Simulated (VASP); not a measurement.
These are PBEsol GGA, VASP's PBE PAW potentials (set 64) (plane waves; VASP) values and carry that method's errors.

Input for VASP

POSCAR:
```
KYO2
6.1605850
  0.2790069130   0.1610847801   1.0000000805
 -0.2790069130   0.1610847801   1.0000000805
  0.0000000000  -0.3221693996   1.0000000806
K Y O
1 1 2
Direct
  1.0000000000   1.0000000000   1.0000000000
  0.5000000000   0.5000000000   0.5000000000
  0.2286538620   0.2286538620   0.2286538620
  0.7713461380   0.7713461380   0.7713461380
```

INCAR:
```
SYSTEM = KYO2
PREC = Accurate; ENCUT = 520; LREAL = F
LASPH = T; ICHARG = 11
EDIFF = 1E-7; NELM = 100; ALGO = Normal
LMAXMIX = 4
ISMEAR = 0; SIGMA = 0.05
GGA = PS
LWAVE = F; LCHARG = F; LORBIT = 11
```

File KPOINTS:
```
k-points along high-symmetry lines
12
Line-mode
Reciprocal
  0.000000   0.000000   0.000000 ! GAMMA
  0.500000   0.500000   0.500000 ! T

  0.500000   0.500000   0.500000 ! T
  0.816033   0.183967   0.500000 ! H_2

  0.500000  -0.183967   0.183967 ! H_0
  0.500000   0.000000   0.000000 ! L

  0.500000   0.000000   0.000000 ! L
  0.000000   0.000000   0.000000 ! GAMMA

  0.000000   0.000000   0.000000 ! GAMMA
  0.341983  -0.341983   0.000000 ! S_0

  0.658017   0.000000   0.341983 ! S_2
  0.500000   0.000000   0.500000 ! F

  0.500000   0.000000   0.500000 ! F
  0.000000   0.000000   0.000000 ! GAMMA
```

POTCAR, in this order: K_sv Y_sv O (PBE.64 set). Program: vasp_std. Read from the step before: CHGCAR.

Output of the run:

OSZICAR:
```
       N       E                     dE             d eps       ncg     rms          rms(c)
DAV:   1     0.218413513314E+03    0.21841E+03   -0.17223E+04  3360   0.160E+03
DAV:   2    -0.926061559074E+01   -0.22767E+03   -0.21517E+03  3892   0.386E+02
DAV:   3    -0.284760896437E+02   -0.19215E+02   -0.18953E+02  5544   0.879E+01
DAV:   4    -0.291761445093E+02   -0.70005E+00   -0.69784E+00  4596   0.149E+01
DAV:   5    -0.291969053238E+02   -0.20761E-01   -0.20753E-01  4664   0.233E+00
DAV:   6    -0.291973640429E+02   -0.45872E-03   -0.45868E-03  4504   0.332E-01
DAV:   7    -0.291973733883E+02   -0.93454E-05   -0.93453E-05  4720   0.432E-02
DAV:   8    -0.291973735963E+02   -0.20794E-06   -0.20795E-06  4220   0.530E-03
DAV:   9    -0.291973736047E+02   -0.84692E-08   -0.84867E-08  2616   0.789E-04
   1 F= -.29197374E+02 E0= -.29197374E+02  d E =-.336383E-21
```

OUTCAR:
```
 val. band max:        1.0644681296   @ k =   0.0000   0.0000   0.0000

 cond. band min:       5.0328605487   @ k =   0.5000   0.0000   0.5000



 k-point     1 :       0.0000    0.0000    0.0000
  band No.  band energies     occupation
      1     -38.2088      2.00000
      2     -27.1290      2.00000
      3     -18.9020      2.00000
      4     -17.9395      2.00000
      5     -17.9395      2.00000
      6     -14.4263      2.00000
      7     -13.3615      2.00000
      8     -10.3879      2.00000
      9     -10.3211      2.00000
     10     -10.3211      2.00000
     11      -1.5069      2.00000
     12      -0.7774      2.00000
     13      -0.7774      2.00000
     14       0.8290      2.00000
     15       1.0645      2.00000
     16       1.0645      2.00000
     17       5.3199      0.00000
     18       7.2163      0.00000
     19       7.2163      0.00000
     20       7.3371      0.00000

 k-point     2 :       0.0455    0.0455    0.0455
  band No.  band energies     occupation
      1     -38.2088      2.00000
      2     -27.1290      2.00000
      3     -18.9016      2.00000
      4     -17.9395      2.00000
      5     -17.9395      2.00000
      6     -14.4298      2.00000
      7     -13.3575      2.00000
      8     -10.3888      2.00000
      9     -10.3211      2.00000
     10     -10.3211      2.00000
     11      -1.5002      2.00000
     12      -0.7763      2.00000
     13      -0.7763      2.00000
     14       0.8157      2.00000
     15       1.0626      2.00000
     16       1.0626      2.00000
     17       5.3373      0.00000
     18       7.2194      0.00000
     19       7.2194      0.00000
     20       7.3323      0.00000

 k-point     3 :       0.0909    0.0909    0.0909
  band No.  band energies     occupation
      1     -38.2088      2.00000
      2     -27.1291      2.00000
      3     -18.9003      2.00000
      4     -17.9395      2.00000
      5     -17.9395      2.00000
      6     -14.4402      2.00000
...
```

The density is held fixed in this step, so its total energy and stress have no physical meaning.

The structure comes from a computed database's KYO2 entry (R-3m); how it stands against other phases isn't given here. It was relaxed first.
